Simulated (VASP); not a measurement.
# A VASP study of AlNi (PBE + D3(BJ)): structure first, properties next

Wanted: the relaxed cell of AlNi and its properties. The steps: magnetic order: ferromagnetic, magnetic order: antiferromagnetic, q = (0, 0, 1/2), magnetic order: antiferromagnetic, q = (1/2, 1/2, 1/2), magnetic order: antiferromagnetic, q = (1/2, 1/2, 0), the orders side by side, relaxing cell and atoms (PBE + D3(BJ)), second relaxation, single point with fields (PBE + D3(BJ)), band structure (PBE + D3(BJ)), density of states (PBE + D3(BJ)), vibrations at Γ (PBE + D3(BJ)) and field gradients at the nuclei (PBE + D3(BJ)). The start is a cell from a database of measured crystal structures.

Method: PBE with D3(BJ), spin-polarised from a ferromagnetic start (one magnetic atom a cell); plane waves and PAW (Al, Ni), in the first sound run; inputs show where later runs differ, in VASP 6.6.1.

Report form: the programs' logs are mostly left out.

The database entry behind the starting cell differs from later determinations by our own check (about 0.2 % short), so it need not match the best structure at ambient conditions.

**1. The starting structure**

Symmetry: Pm-3m, No. 221, cubic system. The conventional cell has a = 2.881 Å, b = 2.881 Å, c = 2.881 Å, α = 90.00°, β = 90.00°, γ = 90.00°. Al has 8 Ni at 2.50 Å nearest. Nearest to Ni lie 8 Al at 2.50 Å. Farther neighbours are not listed.

Structure file:

```cif
data_structure
_symmetry_space_group_name_H-M 'P 1'
_symmetry_Int_Tables_number 1
_cell_length_a 2.8810
_cell_length_b 2.8810
_cell_length_c 2.8810
_cell_angle_alpha 90.000
_cell_angle_beta 90.000
_cell_angle_gamma 90.000
_cell_volume 23.91
loop_
_atom_site_label
_atom_site_type_symbol
_atom_site_fract_x
_atom_site_fract_y
_atom_site_fract_z
_atom_site_occupancy
Al1 Al 0.00000 0.00000 0.00000 1
Ni2 Ni 0.50000 0.50000 0.50000 1
```

**2. Magnetic order: ferromagnetic**

The properties of a magnet depend on its order, so a few collinear patterns are compared first on the cell as listed, beginning with all moments parallel. PBE, the usual starting point, adds the gradient of the density. A dispersion term adds the long-range attraction that semilocal functionals lack. D3 with Becke-Johnson damping keeps a finite attraction at short range.

Input file INCAR:

```
SYSTEM = AlNi
PREC = Accurate
ENCUT = 400
EDIFF = 1E-06
NELM = 100
ISMEAR = 1
SIGMA = 0.2
LREAL = .FALSE.
ALGO = Normal
GGA = PE
IVDW = 12
NBANDS = 14
ISPIN = 2
MAGMOM = 0 1
LASPH = .TRUE.
LMAXMIX = 4
LORBIT = 11
LWAVE = .FALSE.
LCHARG = .FALSE.
KPAR = 4
ISIF = 2
```

Input file POSCAR:

```
AlNi
1.0
    2.8810000000      0.0000000000      0.0000000000
    0.0000000000      2.8810000000      0.0000000000
    0.0000000000      0.0000000000      2.8810000000
Al Ni
1 1
Direct
    0.0000000000      0.0000000000      0.0000000000
    0.5000000000      0.5000000000      0.5000000000
```

Input file KPOINTS:

```
Automatic mesh
0
Gamma
8 8 8
0 0 0
```

PAW data sets: Al and Ni (PBE family, release 64).

Command:

```bash
$ mpirun -np 4 vasp_std
```

It took 3.6 s on 4 MPI ranks of Intel Xeon 6975P-C (Granite Rapids), shared host; peak memory 0.54 GiB; 12 s of CPU time.

The k-mesh is coarse for a metal. At this level the cell is under a tension of 4.1 GPa, so at these settings it is away from equilibrium. Dispersion corrections of this kind ignore metallic screening and tend to overbind metals.

This step gave:

| Item | Value |
| --- | --- |
| SCF cycles | 13 |
| electrons | 13 |
| bands | 14 |
| irreducible k-points | 35 |
| symmetry operations | 48 |
| free energy (TOTEN) | -11.42 eV |
| energy at zero smearing | -11.42 eV |
| Fermi energy | 9.940 eV |
| pressure | -4.137 GPa |
| moment of the cell, from the last line of the log | 0 μB |
| metallic | yes |

Spin moment in the PAW sphere by atom:

| atom | spin moment in the PAW sphere (μB) |
| --- | --- |
| Al1 | 0.0000 |
| Ni2 | 0.0010 |

The moments fall under 0.1 μB, and the mesh shows no gap.

**3. Magnetic order: antiferromagnetic, q = (0, 0, 1/2)**

This step: PBE with D3(BJ), spin-polarised from an antiferromagnetic start; plane waves and PAW (Al, Ni) (VASP 6.6.1).

System of this step: AlNi. It takes space group Pm-3m (No. 221, cubic). Conventional cell: a = 2.881 Å, b = 2.881 Å, c = 2.881 Å, α = 90.00°, β = 90.00°, γ = 90.00°. Al has 8 Ni at 2.50 Å nearest. Nearest to Ni lie 8 Al at 2.50 Å. Farther neighbours are not listed.

Next, a pattern with opposite moments, which needs a doubled cell; q is given in the reciprocal vectors of the primitive cell.

Changes to INCAR since step 2:

```diff
@@ -11,5 +11,5 @@
 IVDW = 12
-NBANDS = 14
+NBANDS = 21
 ISPIN = 2
-MAGMOM = 0 1
+MAGMOM = 0 0 1 -1
 LASPH = .TRUE.
```

Input file POSCAR:

```
AlNi
1.0
    2.8810000000      0.0000000000      0.0000000000
    0.0000000000      2.8810000000      0.0000000000
    0.0000000000      0.0000000000      5.7620000000
Al Ni
2 2
Direct
    0.0000000000      0.0000000000      0.0000000000
    0.0000000000      0.0000000000      0.5000000000
    0.5000000000      0.5000000000      0.2500000000
    0.5000000000      0.5000000000      0.7500000000
```

Input file KPOINTS:

```
Automatic mesh
0
Gamma
8 8 4
0 0 0
```

Command:

```bash
$ mpirun -np 4 vasp_std
```

It took 10 s on 4 MPI ranks; peak memory 0.72 GiB.

At this level the cell is under a tension of 4.2 GPa, so at these settings it is away from equilibrium.

This step gave:

```
SCF cycles              : 15
electrons               : 26
bands                   : 21
irreducible k-points    : 45
symmetry operations     : 16
free energy (TOTEN)     : -22.84 eV
energy at zero smearing : -22.84 eV
Fermi energy            : 9.94 eV
pressure                : -4.238 GPa
```

The spin moment in the PAW sphere vanishes on all atoms.

The energy lies -0.0 meV an atom from the first pattern, a difference of sampling, since both runs hold the same state. The moments fall under 0.1 μB, and the mesh shows no gap.

**4. Magnetic order: antiferromagnetic, q = (1/2, 1/2, 1/2)**

INCAR is that of step 3.

Input file POSCAR:

```
AlNi
1.0
    5.7620000000      0.0000000000      0.0000000000
    2.8810000000      2.8810000000      0.0000000000
    2.8810000000      0.0000000000      2.8810000000
Al Ni
2 2
Direct
    0.0000000000      0.0000000000      0.0000000000
    0.5000000000      0.0000000000      0.0000000000
    0.7500000000      0.5000000000      0.5000000000
    0.2500000000      0.5000000000      0.5000000000
```

Input file KPOINTS:

```
Automatic mesh
0
Gamma
8 8 8
0 0 0
```

Command:

```bash
$ mpirun -np 4 vasp_std
```

Elapsed: 14 s, on 4 MPI ranks; peak memory 0.88 GiB.

At this level the cell is under a tension of 4.4 GPa, so at these settings it is away from equilibrium.

Numbers from this step:

```
SCF cycles              : 14
irreducible k-points    : 29
symmetry operations     : 48
free energy (TOTEN)     : -22.86 eV
energy at zero smearing : -22.86 eV
Fermi energy            : 10.02 eV
pressure                : -4.418 GPa
```

The energy lies -6.3 meV an atom from the first pattern, a difference of sampling, since both runs hold the same state. The moments fall under 0.1 μB, and the mesh shows no gap.

**5. Magnetic order: antiferromagnetic, q = (1/2, 1/2, 0)**

INCAR is that of step 4.

Input file POSCAR:

```
AlNi
1.0
    5.7620000000      0.0000000000      0.0000000000
    2.8810000000      2.8810000000      0.0000000000
    0.0000000000      0.0000000000      2.8810000000
Al Ni
2 2
Direct
    0.0000000000      0.0000000000      0.0000000000
    0.5000000000      0.0000000000      0.0000000000
    0.0000000000      0.5000000000      0.5000000000
    0.5000000000      0.5000000000      0.5000000000
```

KPOINTS is that of step 4.

Command:

```bash
$ mpirun -np 4 vasp_std
```

It took 17 s on 4 MPI ranks; peak memory 0.89 GiB; 63 s of CPU time.

At this level the cell is under a tension of 4.3 GPa, so at these settings it is away from equilibrium.

This step gave:

```yaml
scf_cycles: 15
irreducible_k_points: 75
symmetry_operations: 16
free_energy_toten: -22.84 eV
energy_at_zero_smearing: -22.84 eV
fermi_energy: 9.991 eV
pressure: -4.296 GPa
```

The energy lies -1.4 meV an atom from the first pattern, a difference of sampling, since both runs hold the same state. The moments fall under 0.1 μB, and the mesh shows no gap.

**6. The orders side by side**

This step: collinear orders at PBE; plane waves and PAW (VASP 6.6.1).

This step runs nothing: it gathers the runs above.

Patterns, by row:

| start | atoms | energy less that of the first (meV/atom) | largest site moment (μB) | end state |
| --- | --- | --- | --- | --- |
| ferromagnetic | 2 | 0 | 0 | non-magnetic |
| antiferromagnetic, q = (0, 0, 1/2) | 4 | 0 | 0 | non-magnetic |
| antiferromagnetic, q = (1/2, 1/2, 1/2) | 4 | -6.3 | 0 | non-magnetic |
| antiferromagnetic, q = (1/2, 1/2, 0) | 4 | -1.4 | 0 | non-magnetic |

All patterns lost their moments. Runs that ended non-magnetic differ by up to 6.3 meV an atom among themselves, which is the error from the unlike meshes of the cells. The session goes on with moments started at or near zero.

**7. Relaxing cell and atoms (PBE + D3(BJ))**

This step: PBE with D3(BJ), zero-moment start; plane waves and PAW (Al, Ni) (VASP 6.6.1).

System of this step: AlNi. The structure is cubic, space group Pm-3m (No. 221). The conventional cell has a = 2.881 Å, b = 2.881 Å, c = 2.881 Å, α = 90.00°, β = 90.00°, γ = 90.00°. Nearest to Al lie 8 Ni at 2.50 Å. Nearest to Ni lie 8 Al at 2.50 Å. Farther neighbours are not listed.

Properties are meant for the cell that this level of theory prefers, so cell and atoms are relaxed first (ISIF = 3) until forces and stress are small; EDIFFG sets the threshold.

Changes to INCAR since step 5:

```diff
@@ -11,5 +11,5 @@
 IVDW = 12
-NBANDS = 21
+NBANDS = 13
 ISPIN = 2
-MAGMOM = 0 0 1 -1
+MAGMOM = 0 0
 LASPH = .TRUE.
@@ -20,2 +20,5 @@
 KPAR = 4
-ISIF = 2
+IBRION = 2
+NSW = 60
+ISIF = 3
+EDIFFG = -0.01
```

Input file POSCAR:

```
AlNi
1.0
    2.8810000000      0.0000000000      0.0000000000
    0.0000000000      2.8810000000      0.0000000000
    0.0000000000      0.0000000000      2.8810000000
Al Ni
1 1
Direct
    0.0000000000      0.0000000000      0.0000000000
    0.5000000000      0.5000000000      0.5000000000
```

Input file KPOINTS:

```
Automatic mesh
0
Gamma
7 7 7
0 0 0
```

Command:

```bash
$ mpirun -np 4 vasp_std
```

It took 7.2 s on 4 MPI ranks; peak memory 0.51 GiB; 26 s of CPU time.

This run allows spin, but its moments start at zero, where symmetry between the spins tends to hold them, although Ni can carry a moment. Its electron count is odd, so without a moment it is a metal by construction. The run keeps the 48 symmetry operations of its start, so it cannot find a distortion of lower symmetry.

The steps of the relaxation:

| step | energy less that of the first step (eV) | largest force (eV/Å) | pressure (GPa) | volume (Å³) |
| --- | --- | --- | --- | --- |
| 1 | 0.0000 | 0.0000 | -4.44 | 23.91 |
| 2 | -0.0032 | 0.0000 | 3.88 | 22.78 |
| 3 | -0.0091 | 0.0000 | 0.00 | 23.28 |

| conventional cell, symmetrised | before | after | change |
| --- | --- | --- | --- |
| a (Å) | 2.881 | 2.855 | -0.9 % |
| b (Å) | 2.881 | 2.855 | -0.9 % |
| c (Å) | 2.881 | 2.855 | -0.9 % |
| volume (Å³/atom) | 11.96 | 11.64 | -2.7 % |

Final coordinates:

```cif
data_structure
_symmetry_space_group_name_H-M 'P 1'
_symmetry_Int_Tables_number 1
_cell_length_a 2.8552
_cell_length_b 2.8552
_cell_length_c 2.8552
_cell_angle_alpha 90.000
_cell_angle_beta 90.000
_cell_angle_gamma 90.000
_cell_volume 23.28
loop_
_atom_site_label
_atom_site_type_symbol
_atom_site_fract_x
_atom_site_fract_y
_atom_site_fract_z
_atom_site_occupancy
Al1 Al 0.00000 0.00000 0.00000 1
Ni2 Ni 0.50000 0.50000 0.50000 1
```

Numbers from this step:

* electrons: 13
* bands: 13
* irreducible k-points: 20
* symmetry operations: 48
* free energy (TOTEN): -11.45 eV
* energy at zero smearing: -11.45 eV
* Fermi energy: 10.56 eV
* pressure: -0.001156 GPa
* SCF cycles over all ionic steps: 30

It ends with forces that vanish by symmetry and a pressure of 0.00 GPa.

**8. Second relaxation**

A relaxation keeps the plane waves of the cell it began with, so it is repeated from the new cell, on a basis made for it.

INCAR is that of step 7.

Input file POSCAR:

```
AlNi
1.0
    2.8552291790      0.0000000000      0.0000000000
    0.0000000000      2.8552291790      0.0000000000
    0.0000000000      0.0000000000      2.8552291790
Al Ni
1 1
Direct
    0.0000000000      0.0000000000      0.0000000000
    0.5000000000      0.5000000000      0.5000000000
```

KPOINTS is that of step 7.

Command:

```bash
$ mpirun -np 4 vasp_std
```

Wall time 3.4 s (4 MPI ranks); peak memory 0.52 GiB; 11 s of CPU time.

Little changed from the start: no atom moved by 0.005 Å and no cell edge by 0.1 %.

This step gave:

* pressure: -0.04772 GPa
* SCF cycles over all ionic steps: 13

It ends with forces that vanish by symmetry and a pressure of -0.05 GPa. The volume moved by under 0.01 %: the run met its threshold at the first step.

**9. Single point with fields (PBE + D3(BJ))**

The relaxed cell gets a fresh self-consistent run, on a basis set for its own volume, to fix the density and to check the remaining stress.

Changes to INCAR since step 8:

```diff
@@ -18,7 +18,5 @@
 LWAVE = .FALSE.
-LCHARG = .FALSE.
-KPAR = 4
-IBRION = 2
-NSW = 60
-ISIF = 3
-EDIFFG = -0.01
+LCHARG = .TRUE.
+ISIF = 2
+LELF = .TRUE.
+LVHAR = .TRUE.
```

POSCAR is that of step 8.

KPOINTS is that of step 8.

Command:

```bash
$ mpirun -np 4 vasp_std
```

The job ended after 3.8 s (4 MPI ranks; peak memory 0.44 GiB; 12 s of CPU time).

With spin, VASP writes an ELF for each channel.

Numbers from this step:

| Property | Result |
| --- | --- |
| SCF cycles | 12 |
| bands | 16 |
| pressure | -0.03828 GPa |

Valence electrons inside each PAW sphere by angular momentum. Sphere charges, by row:

| atom | s (e) | p (e) | d (e) | tot (e) |
| --- | --- | --- | --- | --- |
| Al1 | 0.387 | 0.425 | 0 | 0.812 |
| Ni2 | 0.487 | 0.537 | 8.49 | 9.513 |

Electrostatic potential energy in the ac plane at fractional y = 0.000, with atoms of Al within 0.2 Å of it. With pseudopotentials it is smooth inside the atoms' cores, unlike the true potential.

Values in eV, 15 rows by 15 columns:
```
-93 -93 -70 -42 -18  -7  -3  -1  -1  -3  -7 -18 -42 -70 -93
-77 -70 -52 -30 -13  -6  -3  -1  -1  -3  -6 -13 -30 -52 -70
-47 -42 -30 -16  -8  -4  -1   0   0  -1  -4  -8 -16 -30 -42
-21 -18 -13  -8  -5  -2   0   0   0   0  -2  -5  -8 -13 -18
 -8  -7  -6  -4  -2  -1   0   1   1   0  -1  -2  -4  -6  -7
 -4  -3  -3  -1   0   0   1   1   1   1   0   0  -1  -3  -3
 -1  -1  -1   0   0   1   1   1   1   1   1   0   0  -1  -1
 -1  -1  -1   0   0   1   1   1   1   1   1   0   0  -1  -1
 -4  -3  -3  -1   0   0   1   1   1   1   0   0  -1  -3  -3
 -8  -7  -6  -4  -2  -1   0   1   1   0  -1  -2  -4  -6  -7
-21 -18 -13  -8  -5  -2   0   0   0   0  -2  -5  -8 -13 -18
-47 -42 -30 -16  -8  -4  -1   0   0  -1  -4  -8 -16 -30 -42
-77 -70 -52 -30 -13  -6  -3  -1  -1  -3  -6 -13 -30 -52 -70
-93 -93 -70 -42 -18  -7  -3  -1  -1  -3  -7 -18 -42 -70 -93
-93 -93 -77 -47 -21  -8  -4  -1  -1  -4  -8 -21 -47 -77 -93
```
Columns run along a (2.9 Å; values clipped at the 3rd and 97th percentile), rows up along c (2.9 Å). Atoms in or near the plane, at fractional coordinates: Al at (0.00, 0.00).

Valence density in the ac plane at fractional y = 0.000, with atoms of Al within 0.2 Å of it. It is the smooth field of the valence electrons, not physical close to the nuclei.

Values in e/Å³, 15 rows by 15 columns:
```
0.02 0.04 0.09 0.15 0.20 0.23 0.23 0.23 0.23 0.23 0.23 0.20 0.15 0.09 0.04
0.07 0.09 0.13 0.18 0.22 0.23 0.23 0.23 0.23 0.23 0.23 0.22 0.18 0.13 0.09
0.14 0.15 0.18 0.21 0.24 0.24 0.24 0.23 0.23 0.24 0.24 0.24 0.21 0.18 0.15
0.19 0.20 0.22 0.24 0.25 0.25 0.24 0.24 0.24 0.24 0.25 0.25 0.24 0.22 0.20
0.22 0.23 0.23 0.24 0.25 0.24 0.24 0.24 0.24 0.24 0.24 0.25 0.24 0.23 0.23
0.23 0.23 0.23 0.24 0.24 0.24 0.24 0.25 0.25 0.24 0.24 0.24 0.24 0.23 0.23
0.22 0.23 0.23 0.23 0.24 0.24 0.25 0.25 0.25 0.25 0.24 0.24 0.23 0.23 0.23
0.22 0.23 0.23 0.23 0.24 0.24 0.25 0.25 0.25 0.25 0.24 0.24 0.23 0.23 0.23
0.23 0.23 0.23 0.24 0.24 0.24 0.24 0.25 0.25 0.24 0.24 0.24 0.24 0.23 0.23
0.22 0.23 0.23 0.24 0.25 0.24 0.24 0.24 0.24 0.24 0.24 0.25 0.24 0.23 0.23
0.19 0.20 0.22 0.24 0.25 0.25 0.24 0.24 0.24 0.24 0.25 0.25 0.24 0.22 0.20
0.14 0.15 0.18 0.21 0.24 0.24 0.24 0.23 0.23 0.24 0.24 0.24 0.21 0.18 0.15
0.07 0.09 0.13 0.18 0.22 0.23 0.23 0.23 0.23 0.23 0.23 0.22 0.18 0.13 0.09
0.02 0.04 0.09 0.15 0.20 0.23 0.23 0.23 0.23 0.23 0.23 0.20 0.15 0.09 0.04
0.00 0.02 0.07 0.14 0.19 0.22 0.23 0.22 0.22 0.23 0.22 0.19 0.14 0.07 0.02
```
Columns run along a (2.9 Å), rows up along c (2.9 Å). Atoms in or near the plane, at fractional coordinates: Al at (0.00, 0.00).

ELF of up spins in the ac plane at fractional y = 0.000, with atoms of Al within 0.2 Å of it. It is the smooth field of the valence electrons, not physical close to the nuclei.

Ten even steps from '_' (0.00) to '@' (0.51):
```
______--**@@@@@@@@@@@@**--____
____::++%%@@@@@@@@@@@@%%++::__
::--++##@@@@@@@@@@@@@@@@##++--
****%%@@@@@@%%%%%%%%@@@@@@%%**
@@@@@@@@@@%%%%####%%%%@@@@@@@@
@@@@@@@@%%%%########%%%%@@@@@@
@@@@@@@@%%####****####%%@@@@@@
@@@@@@@@%%####****####%%@@@@@@
@@@@@@@@%%%%########%%%%@@@@@@
@@@@@@@@@@%%%%####%%%%@@@@@@@@
****%%@@@@@@%%%%%%%%@@@@@@%%**
::--++##@@@@@@@@@@@@@@@@##++--
____::++%%@@@@@@@@@@@@%%++::__
______--**@@@@@@@@@@@@**--____
______::**@@@@@@@@@@@@**::____
```
Columns run along a (2.9 Å), rows up along c (2.9 Å). Atoms in or near the plane, at fractional coordinates: Al at (0.00, 0.00).

In this run the pressure is -0.04 GPa, small enough to go on.

**10. Band structure (PBE + D3(BJ))**

Levels along the symmetry lines show where the bands peak and cross; KPOINTS_OPT computes them in the converged potential.

Changes to INCAR since step 9:

```diff
@@ -11,3 +11,3 @@
 IVDW = 12
-NBANDS = 13
+NBANDS = 19
 ISPIN = 2
@@ -18,5 +18,3 @@
 LWAVE = .FALSE.
-LCHARG = .TRUE.
-ISIF = 2
-LELF = .TRUE.
-LVHAR = .TRUE.
+LCHARG = .FALSE.
+KPAR = 4
```

POSCAR is that of step 9.

KPOINTS is that of step 9.

Input file KPOINTS_OPT:

```
Line mode
16
Line-mode
Reciprocal
  0.00000000   0.00000000   0.00000000 GAMMA
  0.00000000   0.50000000   0.00000000 X

  0.00000000   0.50000000   0.00000000 X
  0.50000000   0.50000000   0.00000000 M

  0.50000000   0.50000000   0.00000000 M
  0.00000000   0.00000000   0.00000000 GAMMA

  0.00000000   0.00000000   0.00000000 GAMMA
  0.50000000   0.50000000   0.50000000 R

  0.50000000   0.50000000   0.50000000 R
  0.00000000   0.50000000   0.00000000 X

  0.50000000   0.50000000   0.00000000 M
  0.50000000   0.50000000   0.50000000 R
```

Command:

```bash
$ mpirun -np 4 vasp_std
```

Elapsed: 6.2 s, on 4 MPI ranks; peak memory 0.56 GiB; 23 s of CPU time.

Numbers from this step:

| Quantity | Value |
| --- | --- |
| bands | 19 |
| pressure | -0.1625 GPa |

Both spin channels agree. The electronic bands at the labelled points (eV, zero at the Fermi level; # counts the bands kept):

| point | #4 | #5 | #6 | #7 | #8 | #9 | #10 | #11 |
| --- | --- | --- | --- | --- | --- | --- | --- | --- |
| Γ | -1.74 | -1.74 | -1.74 | 5.44 | 5.44 | 5.44 | 8.04 | 8.04 |
| 0.47 of the way | -2.10 | -2.10 | -1.70 | 0.97 | 6.70 | 6.70 | 8.08 | 11.53 |
| X | -2.48 | -2.48 | -1.65 | -0.81 | 8.13 | 9.98 | 9.98 | 10.98 |
| 0.47 of the way | -2.71 | -2.40 | -1.96 | -0.84 | 5.00 | 5.17 | 11.40 | 11.49 |
| M | -3.14 | -2.30 | -2.30 | -1.19 | 1.37 | 2.44 | 12.40 | 15.18 |
| 0.47 of the way | -2.54 | -2.14 | -2.05 | 0.64 | 2.43 | 8.35 | 8.57 | 11.56 |
| Γ | -1.74 | -1.74 | -1.74 | 5.44 | 5.44 | 5.44 | 8.04 | 8.04 |
| 0.53 of the way | -2.50 | -2.32 | -2.32 | 2.05 | 2.05 | 4.06 | 9.56 | 9.56 |
| R | -1.16 | -1.16 | 1.81 | 1.81 | 1.81 | 3.75 | 4.40 | 4.40 |
| 0.53 of the way | -2.53 | -2.29 | -1.60 | -0.75 | 5.36 | 5.64 | 6.40 | 6.82 |
| X | -2.48 | -2.48 | -1.65 | -0.81 | 8.13 | 9.98 | 9.98 | 10.98 |
| jump to M | -3.14 | -2.30 | -2.30 | -1.19 | 1.37 | 2.44 | 12.40 | 15.18 |
| 0.47 of the way | -2.71 | -1.18 | -0.71 | -0.71 | 1.49 | 2.66 | 8.17 | 8.77 |
| R | -1.16 | -1.16 | 1.81 | 1.81 | 1.81 | 3.75 | 4.40 | 4.40 |

Of the projections kept (Al, Ni), the largest for each band there; the rest of the weight can lie on other orbitals:

| point | #4 | #5 | #6 | #7 | #8 | #9 | #10 | #11 |
| --- | --- | --- | --- | --- | --- | --- | --- | --- |
| Γ | Ni 1.00 | Ni 1.00 | Ni 1.00 | Al 0.51 | Al 0.51 | Al 0.51 | Ni 1.00 | Ni 1.00 |
| X | Ni 0.98 | Ni 0.98 | Ni 1.00 | Ni 0.98 | - | Ni 1.00 | Ni 1.00 | Al 0.63 |
| M | Ni 0.59 | Ni 1.00 | Ni 1.00 | Ni 1.00 | Ni 1.00 | Ni 0.72 | Al 1.00 | Ni 1.00 |
| Γ | Ni 1.00 | Ni 1.00 | Ni 1.00 | Al 0.51 | Al 0.51 | Al 0.51 | Ni 1.00 | Ni 1.00 |
| R | Ni 1.00 | Ni 1.00 | Ni 1.00 | Ni 1.00 | Ni 1.00 | Al 1.00 | Ni 0.68 | Ni 0.68 |
| X | Ni 0.98 | Ni 0.98 | Ni 1.00 | Ni 0.98 | - | Ni 1.00 | Ni 1.00 | Al 0.63 |

There is no gap at this level.

Of the bands kept, 2 cross the Fermi level on this path.

(Part 1 of 2 ends here.)

[Lines on the potential files, build, host, timing and source positions are cut from VASP's logs without a mark.]

[Logs are printed without paths, hosts, clocks, repeated set-up lines and the standing remarks that a program may print on its own settings, such as how far it seeks lower states.]

[Hosts, paths, dates, database ids (printed as entryN), source tags and the programs' standing remarks are cut or masked in the printed files.]

[A measured line is paired with the nearest computed mode of its activity, which favours agreement.]

[In band tables of VASP the shares of atoms and orbitals are scaled to a sum of 1 inside the atoms' spheres.]
